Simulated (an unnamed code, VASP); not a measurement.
## K2H46Br2O23 in two plane-wave programs

One calculation is typed for both programs; each brings its own data sets. How far apart do they land? Of the first pair: The structure shown is frame 267 of the unnamed code's trajectory.

Method: plane waves, with VASP 6.6.1 beside it; PBE with D3(BJ), in the unnamed code.

### Step 1. Starting point

The cell holds 73 atoms: 23 O, 46 H, 2 K and 2 Br. Its edges and angles: a = 9.814 Å, b = 9.814 Å, c = 9.814 Å, α = 90.0°, β = 90.0°, γ = 90.0°. As first built, before any earlier steps moved the atoms or strained the cell (in the runner's words): 23 H2O and 2 K and 2 Br set on a grid with random turns in a cube of 9.814 A (1.146 g/cm^3); not equilibrated.

### Step 2. The unnamed code: dynamics, PBE with D3(BJ)

The unnamed code runs on its PAW soft_1 files.

One frame of this run of dynamics is then solved in both programs, so the motion causes no difference.

File input.yaml:

```yaml
crystal:
  lattice:
    - [9.814, 0.0, 0.0]
    - [0.0, 9.814, 0.0]
    - [0.0, 0.0, 9.814]
  atoms:
    - { symbol: O, position: [0.8807886948528107, 0.8757297120164674, 0.22218708578688212] }
    - { symbol: H, position: [0.8861805528560618, 0.9707236117222718, 0.18923570454093988] }
    - { symbol: H, position: [0.977865198645895, 0.8506210505509175, 0.22843492973499666] }
    - { symbol: O, position: [0.07986064583101467, 0.7319239050965018, 0.5639355125301004] }
    - { symbol: H, position: [0.13160234824254358, 0.7770499480599351, 0.49006978955869607] }
    - { symbol: H, position: [-0.01595150659452622, 0.7592336263883542, 0.5416126186961477] }
    - { symbol: O, position: [0.19023316736381893, 0.23336213995648988, 0.22480791035761677] }
    - { symbol: H, position: [0.11687487530382376, 0.1901624244771151, 0.1710826314516816] }
    - { symbol: H, position: [0.27574452037308333, 0.18225151947836477, 0.21216560910797916] }
    - { symbol: O, position: [0.1377064172427453, 0.4583771655436215, 0.8508707281239757] }
    - { symbol: H, position: [0.1711723732000418, 0.5516675088198209, 0.8368720459216907] }
    - { symbol: H, position: [0.039947460636228053, 0.4643455996379748, 0.8288694719677439] }
    - { symbol: O, position: [0.7315444067365425, 0.5402599837193921, 0.5179305898554107] }
    - { symbol: H, position: [0.7357824457314631, 0.4903096165311172, 0.4302378083774715] }
    - { symbol: H, position: [0.7639887971545318, 0.6326726617421533, 0.4983721299476995] }
    - { symbol: O, position: [0.1806652619778111, 0.7517577197115215, 0.8182214943188619] }
    - { symbol: H, position: [0.10769521689214116, 0.7707866388013886, 0.8822264703666649] }
    - { symbol: H, position: [0.13732948159704988, 0.7526894245299905, 0.7258912859231526] }
    - { symbol: O, position: [0.6614486022302037, 0.9005500870418295, 0.7663842876306514] }
    - { symbol: H, position: [0.7272723769930943, 0.8718907506253061, 0.8347456604692217] }
    - { symbol: H, position: [0.6972617895587991, 0.8653216401273659, 0.6802526842775806] }
    - { symbol: O, position: [0.22686382924998694, 0.4935638278566891, 0.5036133244311308] }
    - { symbol: H, position: [0.16438628633924848, 0.570263987220051, 0.5231303510215686] }
    - { symbol: H, position: [0.24827804208607912, 0.5012596794799039, 0.4047148470638649] }
    - { symbol: O, position: [0.516590147569957, 0.5945732406897254, 0.09115552694458781] }
    - { symbol: H, position: [0.5885712644314944, 0.5456559846189187, 0.14197130927262508] }
    - { symbol: H, position: [0.43254313346564, 0.5631954796275063, 0.13743417772731392] }
    - { symbol: O, position: [0.8317323098189565, 0.8297269968175192, 0.49162910541795984] }
    - { symbol: H, position: [0.84764891311358, 0.9255013631484633, 0.5217879997677419] }
    - { symbol: H, position: [0.8362051144112633, 0.8420485599185528, 0.38991104270470384] }
    - { symbol: O, position: [0.09374981318872672, 0.2412226278090925, 0.49155408861034755] }
    - { symbol: H, position: [0.12270258240645966, 0.3376489255063289, 0.5013278160178042] }
    - { symbol: H, position: [0.1302536457445159, 0.21889636041985072, 0.3999069074111421] }
    - { symbol: O, position: [0.19179736710405845, 0.19682425507108559, 0.7554357077103613] }
    - { symbol: H, position: [0.19224281416338024, 0.2933327418371891, 0.7859095741060389] }
    - { symbol: H, position: [0.17339190600729157, 0.20292824738684326, 0.6563131333014427] }
    - { symbol: O, position: [0.4701402950313083, 0.5878281752548145, 0.6189085499246579] }
    - { symbol: H, position: [0.38880683109818126, 0.5453083797324344, 0.5758212553090397] }
    - { symbol: H, position: [0.5508207592272621, 0.5624990501208601, 0.5639752472240346] }
    - { symbol: O, position: [0.4200147569311395, 0.8589458662229315, 0.5474674353670873] }
    - { symbol: H, position: [0.36317227606413294, 0.851933224490482, 0.46501977815615975] }
    - { symbol: H, position: [0.4440580051174447, 0.7630025277584845, 0.5697607477602717] }
    - { symbol: O, position: [0.9224989968219129, 0.16864898923156588, 0.8228932148662867] }
    - { symbol: H, position: [1.0225214728910836, 0.17293072614909788, 0.8038194920363116] }
    - { symbol: H, position: [0.8848349118305179, 0.1305484281908659, 0.7373751002514982] }
    - { symbol: O, position: [0.8491722916580727, 0.4406574768044599, 0.776730975125264] }
    - { symbol: H, position: [0.8324305445222514, 0.4576185936520286, 0.6795321945743371] }
    - { symbol: H, position: [0.8686595804745472, 0.34171270788167774, 0.7862995016266359] }
    - { symbol: O, position: [0.4653702330974207, 0.13317436566933216, 0.22148530720613982] }
    - { symbol: H, position: [0.48965249283658885, 0.04992331343322012, 0.17062108058524494] }
    - { symbol: H, position: [0.5366842111549048, 0.20157796140635306, 0.20164807405976773] }
    - { symbol: O, position: [0.45827905265568825, 0.8831192456592122, 0.06761863388653395] }
    - { symbol: H, position: [0.5029312479547996, 0.793329925339144, 0.07565730311275097] }
    - { symbol: H, position: [0.3766902890874517, 0.868954353212662, 0.12512482698676874] }
    - { symbol: O, position: [0.5730584110880451, 0.08962111668186587, 0.48750727732984883] }
    - { symbol: H, position: [0.5348275184592544, 0.11466707700634225, 0.39771391875614187] }
    - { symbol: H, position: [0.5327738890275685, -0.0013446554956483825, 0.5054263230006574] }
    - { symbol: O, position: [0.9395063113058952, 0.1391710574506757, 0.11055106697381592] }
    - { symbol: H, position: [0.8779991297465239, 0.21055229407969922, 0.14648958517969013] }
    - { symbol: H, position: [0.9253063368579538, 0.142409537848357, 0.011024713310477252] }
    - { symbol: O, position: [0.2805022179935886, 0.49855195297830246, 0.2261417514593393] }
    - { symbol: H, position: [0.21862916230150384, 0.573759315883634, 0.20393621869272838] }
    - { symbol: H, position: [0.23499264482050894, 0.41109208670715847, 0.20237847104771592] }
    - { symbol: O, position: [0.8526693706380464, 0.0994281855099005, 0.5576588824281465] }
    - { symbol: H, position: [0.7638747145792171, 0.1201452407277684, 0.51523969409543] }
    - { symbol: H, position: [0.9239876869945587, 0.15782274395512413, 0.5163065392761081] }
    - { symbol: O, position: [0.5606961460010799, 0.18653566965560273, 0.7495009460124702] }
    - { symbol: H, position: [0.5530612484320742, 0.1724612530292016, 0.6495649451789485] }
    - { symbol: H, position: [0.6267045034901165, 0.11620067658716945, 0.7741044854364221] }
    - { symbol: K, position: [0.5685307716924193, 0.4477943103293859, 0.8528661698725645] }
    - { symbol: K, position: [0.3703307551132475, 0.9675322369390867, 0.8071777340961878] }
    - { symbol: Br, position: [0.713927725889026, 0.361903161852118, 0.22817503455186944] }
    - { symbol: Br, position: [0.20866352953044087, 0.8209529969473508, 0.2753472662208707] }
basis:
  ecutwfc: 420.0
kpoints:
  mp_grid:
    grid: [1, 1, 1]
hamiltonian:
  xc: pbe
  dispersion: d3bj
  pseudopotentials:
    kind: paw
    xc_functional: pbe
    paw:
      folder: "./paw"
scf:
  occupations:
    method: gaussian
    width: 0.05
md:
  timestep: 0.5
  n_steps: 800
  ensemble: nve
  temperature: 330.0
  initial_velocities: maxwell_boltzmann
  seed: 70
```

Launch:

```
> python dynamics.py
```

This run, without the script's others, took 25 min on 4 threads of Arm Neoverse V2, shared host.

### Step 3. VASP: single point, PBE with D3(BJ), pair 1

The same cell, functional, mesh and smearing now go to VASP, with its own data sets.

Lines of VASP's logs that name or quote its potential files are left out.

File INCAR:

```
SYSTEM = K2H46Br2O23
PREC = Accurate
ENCUT = 520
EDIFF = 1E-06
NELM = 120
ISMEAR = 0
SIGMA = 0.05
LREAL = Auto
ALGO = Normal
GGA = PE
IVDW = 12
NBANDS = 160
LORBIT = 11
LWAVE = .FALSE.
LCHARG = .FALSE.
ISIF = 2
LASPH = .TRUE.
GGA_COMPAT = .FALSE.
EFERMI = MIDGAP
NCORE = 2
```

File POSCAR:

```
K2H46Br2O23
1.0
    9.8140000000      0.0000000000      0.0000000000
    0.0000000000      9.8140000000      0.0000000000
    0.0000000000      0.0000000000      9.8140000000
O H K Br
23 46 2 2
Direct
    0.8901569187      0.9039229672      0.2717342572
    0.0675769309      0.7249337681      0.5771041369
    0.1773079275      0.2052068474      0.2312818423
    0.1362339515      0.4334012635      0.8614326472
    0.7545750968      0.5456490728      0.5111575301
    0.1782963114      0.7161300183      0.8363867944
    0.6532708376      0.9186468311      0.7812614632
    0.2531893214      0.5018646831      0.4946097412
    0.4695027512      0.5673221928      0.0567658447
    0.8248726309      0.8593539841      0.5334827797
    0.0927756267      0.2556449969      0.4905135521
    0.2087222335      0.1854391685      0.7405746892
    0.4906765845      0.6131750560      0.6057367027
    0.4336152435      0.8814346851      0.5544222539
    0.9589973507      0.0823313634      0.8224577135
    0.8443040554      0.4066741390      0.7494293866
    0.4604952109      0.1686264520      0.2079478296
    0.4543407377      0.8562869370      0.0570919095
    0.5828306501      0.1133075199      0.4782861219
    0.9197472998      0.1451090279      0.1146831058
    0.2264112492      0.4800183411      0.1892602405
    0.8384960261      0.1558385979      0.5756368453
    0.5493886285      0.1828102710      0.7568779295
    0.8847564703      0.9860505400      0.2162013450
    0.9881903403      0.8961687385      0.2855920114
    0.1301508050      0.7837069493      0.5184022825
    0.9774098227      0.7565722437      0.5518341145
    0.0975952721      0.1600876299      0.1893621357
    0.2549011616      0.1433054820      0.2200733646
    0.1640411657      0.5261055635      0.8474118606
    0.0388934176      0.4358976972      0.8316996128
    0.7656001630      0.5075810067      0.4146015896
    0.7920929285      0.6378540860      0.4951905441
    0.1066231914      0.7515691869      0.8953739556
    0.1337578969      0.7247503566      0.7444365193
    0.7247503566      0.8986346036      0.8459955166
    0.6857958019      0.8949867536      0.6929590381
    0.1974831873      0.5714795191      0.5373853678
    0.2524760546      0.5240370899      0.3963929081
    0.5438760954      0.5386284899      0.1164764622
    0.3900957815      0.5249847157      0.1019258203
    0.8449154269      0.9494090075      0.5685755044
    0.8369981659      0.8782963114      0.4340432036
    0.1270531893      0.3472590177      0.5008457306
    0.1170368861      0.2373751783      0.3954147137
    0.1938047687      0.2726716935      0.7884043204
    0.1817913185      0.2004687182      0.6431933972
    0.4140513552      0.5657631954      0.5558487874
    0.5750254738      0.5866109639      0.5587120440
    0.3634196046      0.8784287752      0.4881393927
    0.4678112900      0.7904524149      0.5550336254
    0.0496637457      0.1075911963      0.7909618912
    0.8957815366      0.1111065824      0.7505400448
    0.8321275729      0.4707866313      0.6701650703
    0.8329631139      0.3119115549      0.7120847768
    0.5077644182      0.0982881598      0.1597309965
    0.5333605054      0.2421846342      0.2061137151
    0.4409618912      0.7597717546      0.0523334013
    0.3963215814      0.8792031791      0.1365600163
    0.5431016915      0.1411453026      0.3859486448
    0.5379254127      0.0262482168      0.5016303240
    0.8624108417      0.2240065213      0.1420623599
    0.9158650907      0.1324842062      0.0145302629
    0.1412981455      0.5271245160      0.1683411453
    0.2031689423      0.3838903607      0.1992255961
    0.7575504381      0.1482474017      0.5160586917
    0.9123395150      0.2031078052      0.5224780925
    0.5337171388      0.1856735276      0.6528938251
    0.6091705727      0.1068779295      0.7548502140
    0.5685347463      0.4394436519      0.8361320562
    0.3597208070      0.9537089872      0.8133380884
    0.7213062971      0.3810169146      0.2147034848
    0.2186672101      0.8170063175      0.2907275321
```

File KPOINTS:

```
Automatic mesh
0
Gamma
1 1 1
0 0 0
```

PAW data sets: O, H, K_sv and Br (PBE family, release 64).

Launch:

```
> mpirun -np 8 vasp_gam
```

Output:

```text
[banner, memory and clock lines left out]
running    8 mpi-ranks, on    1 nodes
[...]
LDA part: xc-table for (Slater+PW92), standard interpolation
 POSCAR, INCAR and KPOINTS ok, starting setup
[...]
entering main loop
       N       E                     dE             d eps       ncg     rms          rms(c)
DAV:   1     0.190514422772E+04    0.19051E+04   -0.11336E+05   336   0.123E+03
DAV:   2    -0.153523858762E+03   -0.20587E+04   -0.19686E+04   416   0.315E+02
DAV:   3    -0.379478372119E+03   -0.22595E+03   -0.22449E+03   416   0.108E+02
DAV:   4    -0.384289856268E+03   -0.48115E+01   -0.47958E+01   392   0.173E+01
[...]
DAV:  17    -0.349344140532E+03    0.65113E-05   -0.22629E-05   392   0.171E-02    0.971E-03
DAV:  18    -0.349344139002E+03    0.15299E-05   -0.11793E-05   400   0.101E-02    0.338E-03
DAV:  19    -0.349344138542E+03    0.46008E-06   -0.10465E-06   280   0.467E-03
   1 F= -.35209964E+03 E0= -.35209964E+03  d E =0.000000E+00
```

OUTCAR, selected parts (step 3):

```text
  FREE ENERGIE OF THE ION-ELECTRON SYSTEM (eV)
  ---------------------------------------------------
  free  energy   TOTEN  =      -352.0996402425 eV

  energy  without entropy=     -352.0996402425  energy(sigma->0) =     -352.09964024

[... 1 further part left out ...]
```

The run ends at a pressure of -0.36 GPa, with forces up to 2.8 eV/Å.

### Step 4. Comparison

Known differences besides the potentials themselves: the cutoff is 420 eV in the unnamed code and 520 eV in VASP (PREC = Accurate, projectors in real space). Total energies have different zeros and are not compared.

Forces on 8 of the 73 atoms, those with the largest forces and the largest differences (eV/Å; atoms numbered as in POSCAR):

```
atom        unnamed x, y, z           VASP x, y, z
  O2   2.020, 0.354, -0.285   2.068, 0.322, -0.244
  O5   0.602, 0.578, -1.579   0.579, 0.538, -1.541
 O14    0.556, 1.748, 1.014    0.600, 1.835, 1.056
 O23  -1.186, 1.121, -2.188  -1.246, 1.214, -2.153
 H50  -1.234, 0.022, -1.431  -1.349, 0.061, -1.523
 H51   0.591, -1.659, 0.293   0.670, -1.782, 0.336
 H58  0.190, -1.375, -0.029  0.203, -1.521, -0.073
 H69   1.127, -1.372, 0.683   1.226, -1.505, 0.723
```

The forces differ by 56 meV/Å r.m.s., which is 9.3 % of the r.m.s. force of 0.602 eV/Å (both taken over all components).

### Step 5. The unnamed code: dynamics, PBE with D3(BJ)

One frame of this run of dynamics is then solved in both programs, so the motion causes no difference.

The structure compared here is frame 534 of the unnamed code's trajectory.

This is the run of step 2 again, met here at its other cell.

### Step 6. VASP: single point, PBE with D3(BJ), pair 2

The same cell, functional, mesh and smearing now go to VASP, with its own data sets.

INCAR is that of step 3.

File POSCAR:

```
K2H46Br2O23
1.0
    9.8140000000      0.0000000000      0.0000000000
    0.0000000000      9.8140000000      0.0000000000
    0.0000000000      0.0000000000      9.8140000000
O H K Br
23 46 2 2
Direct
    0.8847666599      0.8632463827      0.2917668637
    0.0896983901      0.7573262686      0.5942734869
    0.1621561035      0.2073874057      0.2176584471
    0.0834929692      0.4167515794      0.8528326880
    0.7369675973      0.5864581211      0.4636641533
    0.1764621969      0.7354187895      0.8473405339
    0.6952618708      0.9015488078      0.7798654983
    0.2115141634      0.4981760750      0.5024352965
    0.4824842062      0.5726105563      0.0543203587
    0.8620745873      0.9099653556      0.5507845934
    0.1001222743      0.2408498064      0.4992255961
    0.1582229468      0.1436723049      0.7602914204
    0.4855818219      0.5729977583      0.5785612390
    0.4487772570      0.8632769513      0.5503872020
    0.9534542490      0.9801711840      0.8804768698
    0.8324128796      0.4381190137      0.7110862034
    0.5025270022      0.1342775627      0.2315060118
    0.4450580803      0.8590584879      0.0711126961
    0.5837375178      0.1110760139      0.4919095170
    0.9205013246      0.1038516405      0.1225290401
    0.2382820461      0.4706643570      0.1926329733
    0.8550845731      0.1839209293      0.5979213369
    0.5515488078      0.1773792541      0.7559201141
    0.8711636438      0.9401569187      0.2286631343
    0.9873242307      0.8590890564      0.2943550031
    0.1290707153      0.7978092521      0.5114326472
    0.0008864887      0.8005706134      0.5829325453
    0.0780110047      0.1689117587      0.1732219279
    0.2352761361      0.1411554922      0.2199409008
    0.1208885266      0.4960260852      0.8933869982
    0.9959241899      0.4470348482      0.8084878745
    0.7507947830      0.5225697982      0.3859282657
    0.7530466680      0.6795598125      0.4393825148
    0.1022926432      0.7757387406      0.9023639698
    0.1433768086      0.7448339107      0.7526492765
    0.6733340126      0.8068269819      0.8022111270
    0.7455573670      0.8852659466      0.6901976768
    0.1577134706      0.5767882617      0.5350315875
    0.2210923171      0.5117179539      0.4060321989
    0.5587935602      0.5234359079      0.1005604239
    0.3963215814      0.5435704096      0.1007030772
    0.8734257184      0.0071734257      0.5755043815
    0.8633992256      0.9090890564      0.4470450377
    0.1271652741      0.3385062156      0.5155492154
    0.1285306705      0.2224169554      0.4012125535
    0.1413898512      0.2292031791      0.8089362136
    0.1557672712      0.1733034441      0.6627470960
    0.4031078052      0.5351131037      0.5344813532
    0.5624312207      0.5660485021      0.5156205421
    0.3967597310      0.8581414306      0.4637966171
    0.4613103729      0.7626044426      0.5644079886
    0.9998777257      0.0234970450      0.8032912166
    0.8582433259      0.9719074791      0.8456898309
    0.8159669859      0.4977175464      0.6330853882
    0.8415936417      0.3447625841      0.6785102914
    0.4846138170      0.0493988180      0.1796209497
    0.5736498879      0.1835031588      0.1864377420
    0.4557672712      0.7604748319      0.0618809863
    0.3563684532      0.8671591604      0.1194416140
    0.5473711025      0.1214897086      0.3960057061
    0.5651518239      0.0189423273      0.5158549012
    0.8596596699      0.1850213980      0.1256572244
    0.9313735480      0.0720807010      0.0256470348
    0.1610658243      0.5330038720      0.1954758508
    0.2009476258      0.3756062767      0.1895557367
    0.7746280823      0.1873344202      0.5392092928
    0.9374159364      0.2138271857      0.5459445690
    0.5571836152      0.1648767067      0.6507845934
    0.6129814551      0.1134807418      0.7980436112
    0.5759425311      0.4439270430      0.8270837579
    0.3639087019      0.9485530874      0.8039433462
    0.7200733646      0.3981556959      0.1891277766
    0.2177093947      0.8417974322      0.3042286529
```

KPOINTS is that of step 3.

Launch:

```
> mpirun -np 8 vasp_gam
```

Output:

```text
[... set-up lines as in an earlier step ...]
 entering main loop
       N       E                     dE             d eps       ncg     rms          rms(c)
DAV:   1     0.196592799554E+04    0.19659E+04   -0.11247E+05   328   0.123E+03
DAV:   2    -0.148741963160E+03   -0.21147E+04   -0.20320E+04   416   0.317E+02
DAV:   3    -0.379558272554E+03   -0.23082E+03   -0.22939E+03   416   0.109E+02
DAV:   4    -0.384315878786E+03   -0.47576E+01   -0.47452E+01   384   0.174E+01
[...]
DAV:  17    -0.349674499009E+03    0.11321E-04   -0.30792E-05   416   0.206E-02    0.923E-03
DAV:  18    -0.349674497355E+03    0.16544E-05   -0.95318E-06   376   0.896E-03    0.353E-03
DAV:  19    -0.349674496795E+03    0.56032E-06   -0.18537E-06   320   0.500E-03
   1 F= -.35240310E+03 E0= -.35240310E+03  d E =0.000000E+00
```

Parts of OUTCAR (step 6):

```text
  FREE ENERGIE OF THE ION-ELECTRON SYSTEM (eV)
  ---------------------------------------------------
  free  energy   TOTEN  =      -352.4031003931 eV

  energy  without entropy=     -352.4031003931  energy(sigma->0) =     -352.40310039

[... 1 part as in an earlier step ...]
```

The run ends at a pressure of -0.74 GPa, with forces up to 1.9 eV/Å.

### Step 7. Differences

Forces on 8 of the 73 atoms, those with the largest forces and the largest differences (eV/Å; atoms numbered as in POSCAR):

| atom | unnamed code x, y, z | VASP x, y, z |
| --- | --- | --- |
| O4 | -1.318, -0.896, -0.895 | -1.335, -0.985, -0.923 |
| O5 | -0.192, -1.160, 0.816 | -0.211, -1.214, 0.841 |
| O7 | 0.437, -0.875, -1.086 | 0.446, -0.805, -1.070 |
| O17 | -1.260, -1.185, 0.162 | -1.292, -1.212, 0.217 |
| O19 | 0.326, 1.460, -0.537 | 0.352, 1.542, -0.528 |
| H27 | -1.049, 0.277, 0.512 | -1.178, 0.313, 0.533 |
| H30 | 0.559, 1.115, 0.393 | 0.650, 1.213, 0.465 |
| H61 | -0.327, -1.514, 0.180 | -0.342, -1.645, 0.248 |

The forces differ by 51 meV/Å r.m.s., which is 10.6 % of the r.m.s. force of 0.482 eV/Å (both taken over all components).

### Step 8. The unnamed code: dynamics, PBE with D3(BJ)

One frame of this run of dynamics is then solved in both programs, so the motion causes no difference.

The structure compared here is frame 800 of the unnamed code's trajectory.

This is the run of step 2 again, met here at its other cell.

[end of part 1 of 2]

[Lines on the potential files, build, host, timing and source positions are cut from VASP's logs without a mark.]

[Logs are printed without paths, hosts, clocks, repeated set-up lines and the standing remarks that a program may print on its own settings, such as how far it seeks lower states.]

[Hosts, paths, dates, database ids (printed as entryN), source tags and the programs' standing remarks are cut or masked in the printed files.]

[VASP runs that did not converge can be left out without a line of their own.]
